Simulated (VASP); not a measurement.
A convergence study with VASP on C (graphite): one setting is varied, all else stays as given below, so the limit is that of these other settings. The cell's lengths are 1 % over those of the tabulated start and one atom is moved, so it is off equilibrium.

```
C
1.0
    1.24230    -2.15173     0.00000
    1.24230     2.15173     0.00000
    0.00000     0.00000     6.77710
C
4
Direct
  0.00000   0.00000   0.25000
  0.00000   0.00000   0.75000
  0.33333   0.66667   0.25000
  0.69106   0.35772   0.75000
```

These are PBEsol GGA, VASP's PBE PAW potentials (set 64) (plane waves; VASP) values and carry that method's errors. The tightest run used: 1000 eV cut-off, 16×16×5 Γ-centred mesh, first-order Methfessel-Paxton smearing of 0.10 eV, potentials C.

Question: The settings run are ENCUT = 250; ENCUT = 350; ENCUT = 450; ENCUT = 550; ENCUT = 650; ENCUT = 700; ENCUT = 750; ENCUT = 800; ENCUT = 850; ENCUT = 1000. From which on does the energy per atom stay within 0.01 eV/atom of the tightest run?

Answer: From ENCUT = 450 on: it is off by 0.0066 there and by no more than 0.01 in any finer run, while ENCUT = 350 is off by 0.0113.
| setting | E (eV/atom) | pressure (GPa) | largest force (eV/Å) | plane waves | difference judged (eV/atom) |
|---|---|---|---|---|---|
| ENCUT = 250 | -9.6133 | -42.36 | 3.088 | 342 | 0.0091 |
| ENCUT = 350 | -9.6336 | -13.12 | 3.171 | 551 | 0.0113 |
| ENCUT = 450 | -9.6157 | -7.03 | 3.109 | 821 | 0.0066 |
| ENCUT = 550 | -9.6140 | -6.70 | 3.108 | 1076 | 0.0083 |
| ENCUT = 650 | -9.6179 | -7.11 | 3.113 | 1374 | 0.0044 |
| ENCUT = 700 | -9.6198 | -7.13 | 3.114 | 1589 | 0.0025 |
| ENCUT = 750 | -9.6209 | -7.06 | 3.112 | 1726 | 0.0014 |
| ENCUT = 800 | -9.6216 | -6.97 | 3.110 | 1875 | 0.0007 |
| ENCUT = 850 | -9.6220 | -6.90 | 3.108 | 2060 | 0.0004 |
| ENCUT = 1000 | -9.6223 | -6.82 | 3.107 | 2634 | 0.0000 |

The compound is C in the graphite structure. The cell was not relaxed at this level.
